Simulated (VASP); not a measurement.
# SiHBr, molecular dynamics at constant energy: which settings are enough?

SiHBr, molecule in box, 3 atoms in the cell. PBE, molecular dynamics; PAW potentials Si, Br, H (PBE set). VASP 6.6.1.

Wanted: spread of the conserved energy within 1 meV/atom.

Ensemble: NVE; Temperature set (K): 300; Hydrogen mass (amu): natural.

POSCAR:
```
SiHBr
1.0
   12.0000000000      0.0000000000      0.0000000000
    0.0000000000     11.0000000000      0.0000000000
    0.0000000000      0.0000000000     11.0000000000
Si Br H
1 1 1
Direct
    0.4234500000      0.5705545500      0.4633181800
    0.5872500000      0.5596090900      0.5612727300
    0.4149166700      0.4332636400      0.4449090900
```

## Time step (fs)

| Time step (fs) | Spread of the conserved energy (meV/atom) | Time (s) |
|---|---|---|
| 3 | 8.9 | 27 |
| 2 | 3.1 | 36 |
| 1.5 | 1.6 | 45 |
| 1 | 0.7 | 53 |
| 0.75 | 0.4 | 58 |
| 0.5 | 0.2 | 88 |
| 0.25 (reference) | 0.1 | 155 |

Chosen: 1, the loosest value from which every tighter one stays within the tolerance.

## All choices together

| Input | Spread of the conserved energy (meV/atom) | Time (s) |
|---|---|---|
| chosen settings | 0.7 | 53 |
| reference settings throughout | 0.1 | 155 |

The tolerance is met.

## The input

INCAR:
```
SYSTEM = SiHBr
  GGA = PE
  PREC = Normal
  ENCUT = 250
  EDIFF = 1E-6
  NELMIN = 4
  NELM = 60
  ALGO = Normal
  LREAL = Auto
  LASPH = .TRUE.
  ISMEAR = 0
  SIGMA = 0.05
  ISYM = 0
  LWAVE = .FALSE.
  LCHARG = .FALSE.
  IBRION = 0
  NSW = 40
  POTIM = 1.0
  TEBEG = 300
  MDALGO = 1
  ANDERSEN_PROB = 0.0
  ISIF = 0
  RANDOM_SEED = 524115 0 0
  NCORE = 4
```

KPOINTS:
```
k-points
0
Gamma
  1 1 1
```

Commands:
```
cat potpaw_PBE.64/Si/POTCAR potpaw_PBE.64/Br/POTCAR potpaw_PBE.64/H/POTCAR > POTCAR
mpirun -np 4 vasp_gam > vasp.out
```

Limits: 40 fs of 3 atoms are too short for converged averages.

The chosen input took VASP 6.6.1 53 s on 4 cores (Intel Xeon Platinum 8559C (Emerald Rapids)), a shared host.

## An input that fails: time step far too long

It runs to its end, but gives no usable result.

Changed tags against the starting input:
```
- NSW = 80
- POTIM = 0.5
+ NSW = 20
+ POTIM = 5
```
